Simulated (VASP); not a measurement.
Level of theory: LDA (Ceperley-Alder, Perdew-Zunger), VASP's LDA PAW potentials (set 64) (plane waves; VASP).

A VASP calculation is set up with these files.

### KPOINTS
```
Automatic mesh
0
Gamma
11 11 11
0 0 0
```

POSCAR:
```
MgO
1.0
  0.0000000000   2.0535250860   2.0535250860
  2.0535250860   0.0000000000   2.0535250860
  2.0535250860   2.0535250860   0.0000000000
Mg O
1 1
Cart
  0.0000000000   0.0000000000   0.0000000000
  2.0535250860   2.0535250860   2.0535250860
```

**INCAR**
```
SYSTEM = MgO
PREC = Accurate
ENCUT = 620
EDIFF = 1E-6
NELM = 100
ALGO = Normal
LREAL = .FALSE.
LASPH = .TRUE.
ISMEAR = 0
SIGMA = 0.05
LWAVE = .FALSE.
LCHARG = .FALSE.
IBRION = 2
ISIF = 3
NSW = 40
EDIFFG = -0.02
PSTRESS = 50
```

POTCAR, in this order: Mg O (LDA.64 set). Program: vasp_std.

Task: What does the run give for the energy per atom (σ→0) and band gap (on the k-mesh)?

Result: 
```json
{
 "energy per atom (σ→0)": "-6.721 eV/atom",
 "band gap (on the k-mesh)": "5.43 eV"
}
```

OSZICAR:
```
...
DAV:   5    -0.150404954843E+02   -0.47734E-06   -0.47734E-06  1176   0.148E-02    0.714E+00
DAV:   6    -0.135047933295E+02    0.15357E+01   -0.96051E+00   896   0.222E+01    0.220E+00
DAV:   7    -0.134648498260E+02    0.39944E-01   -0.38247E-02   944   0.253E+00    0.126E+00
DAV:   8    -0.134414776390E+02    0.23372E-01   -0.22118E-02   912   0.206E+00    0.125E-01
DAV:   9    -0.134414087847E+02    0.68854E-04   -0.17067E-04  1368   0.136E-01    0.736E-02
DAV:  10    -0.134413914937E+02    0.17291E-04   -0.26428E-05   936   0.659E-02    0.727E-03
DAV:  11    -0.134413907196E+02    0.77416E-06   -0.31258E-06   808   0.119E-02
   1 F= -.12900898E+02 E0= -.12900898E+02  d E =-.129009E+02
```

The compound is MgO in the rock salt structure. It was relaxed first under an external pressure of 5 GPa. With PSTRESS set, F and E0 in the last line of OSZICAR are enthalpies, which include the PV term; the energy per atom leaves that term out and follows from the last DAV line.
